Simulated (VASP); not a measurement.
Level of theory: LDA (Ceperley-Alder, Perdew-Zunger), VASP's LDA PAW potentials (set 64) (plane waves; VASP).

A VASP calculation is set up with these files.

POSCAR:
```
AlN
1
    1.5459248454    -2.6776203712     0.0000000000
    1.5459248454     2.6776203712     0.0000000000
    0.0000000000     0.0000000000     4.9514513911
Al N
2 2
Direct
  0.6666670000   0.3333330000   0.5000700257
  0.3333330000   0.6666670000   0.0000700257
  0.6666670000   0.3333330000   0.8819299743
  0.3333330000   0.6666670000   0.3819299743
```

**INCAR**
```
ALGO = Normal
EDIFF = 1E-6
EDIFFG = -0.005
ENCUT = 620
IBRION = 2
ISIF = 4
ISMEAR = 0
LASPH = .True.
LCHARG = .False.
LREAL = .False.
LWAVE = .False.
NELM = 100
NSW = 40
PREC = Accurate
SIGMA = 0.05
SYSTEM = AlN
```

File KPOINTS:
```
K-points
0
Gamma
 9 9 5
0 0 0
```

POTCAR, in this order: Al N (LDA.64 set). Program: vasp_std.

Output

OSZICAR:
```
       N       E                     dE             d eps       ncg     rms          rms(c)
DAV:   1     0.599105273020E+02    0.59911E+02   -0.86328E+03   864   0.139E+03
DAV:   2    -0.333889081097E+02   -0.93299E+02   -0.86075E+02  1260   0.228E+02
DAV:   3    -0.379371759206E+02   -0.45483E+01   -0.45238E+01  1140   0.550E+01
DAV:   4    -0.379728277552E+02   -0.35652E-01   -0.35644E-01  1008   0.580E+00
DAV:   5    -0.379732360882E+02   -0.40833E-03   -0.40832E-03  1100   0.620E-01    0.123E+01
DAV:   6    -0.329608692908E+02    0.50124E+01   -0.18183E+01  1008   0.322E+01    0.442E+00
DAV:   7    -0.329014592801E+02    0.59410E-01   -0.60544E-01   988   0.585E+00    0.276E+00
DAV:   8    -0.328477420839E+02    0.53717E-01   -0.81953E-02   980   0.289E+00    0.370E-01
DAV:   9    -0.328434064504E+02    0.43356E-02   -0.13099E-02  1068   0.837E-01    0.207E-01
DAV:  10    -0.328435473849E+02   -0.14093E-03   -0.67734E-04   992   0.210E-01    0.101E-01
DAV:  11    -0.328435080352E+02    0.39350E-04   -0.92096E-05  1016   0.844E-02    0.196E-02
DAV:  12    -0.328435078194E+02    0.21578E-06   -0.11448E-06   796   0.973E-03
   1 F= -.32843508E+02 E0= -.32843508E+02  d E =-.328435E+02
       N       E                     dE             d eps       ncg     rms          rms(c)
DAV:   1    -0.328435197126E+02   -0.11677E-04   -0.62258E-04   868   0.232E-01    0.165E-02
DAV:   2    -0.328435139966E+02    0.57160E-05   -0.15795E-05  1104   0.371E-02    0.963E-03
DAV:   3    -0.328435106153E+02    0.33812E-05   -0.53313E-06  1016   0.215E-02    0.897E-04
DAV:   4    -0.328435106514E+02   -0.36091E-07   -0.55096E-07   444   0.653E-03
   2 F= -.32843511E+02 E0= -.32843511E+02  d E =-.283198E-05
       N       E                     dE             d eps       ncg     rms          rms(c)
DAV:   1    -0.328435126417E+02   -0.20264E-05   -0.69888E-05   868   0.778E-02    0.557E-03
DAV:   2    -0.328435119829E+02    0.65885E-06   -0.16874E-06   896   0.123E-02
   3 F= -.32843512E+02 E0= -.32843512E+02  d E =-.416342E-05
```

OUTCAR:
```
------------------------ aborting loop because EDIFF is reached ----------------------------------------
  FORCE on cell =-STRESS in cart. coord.  units (eV):
  Direction    XX          YY          ZZ          XY          YZ          ZX
  --------------------------------------------------------------------------------------
  Total       -0.0705388     -0.0705388     -0.0609915      0.0000000      0.0000000      0.0000000
  in kB       -2.7570128     -2.7570128     -2.3838565      0.0000000      0.0000000      0.0000000
  external PRESSURE =      -2.6326274 kB  Pullay stress =       0.0000000 kB
  volume of cell :       40.99
      direct lattice vectors                 reciprocal lattice vectors
     1.546081197 -2.677891180  0.000000000     0.323398280 -0.186714084  0.000000000
     1.546081197  2.677891180 -0.000000000     0.323398280  0.186714084 -0.000000000
     0.000000000  0.000000000  4.950449984     0.000000000  0.000000000  0.202001839
  FREE ENERGIE OF THE ION-ELECTRON SYSTEM (eV)
  ---------------------------------------------------
  free  energy   TOTEN  =       -32.8435119829 eV

  energy  without entropy=      -32.8435119829  energy(sigma->0) =      -32.84351198

 reached required accuracy - stopping structural energy minimisation
```
(Selected blocks of OUTCAR.)

**CONTCAR**
```
AlN
   1.00000000000000
     1.5460811970747106   -2.6778911802496492    0.0000000000000000
     1.5460811970747106    2.6778911802496492   -0.0000000000000000
     0.0000000000000000    0.0000000000000000    4.9504499836938942
  Al              N
     2     2
Direct
     0.6666669999999968    0.3333330000000032    0.5000773791700768
     0.3333330000000032    0.6666669999999968    0.0000773791700768
     0.6666669999999968    0.3333330000000032    0.8819226208299211
     0.3333330000000032    0.6666669999999968    0.3819226208299211
```

The compound is AlN in the wurtzite structure. This run relaxes it. Symmetry was kept, so distortions that lower it aren't found.
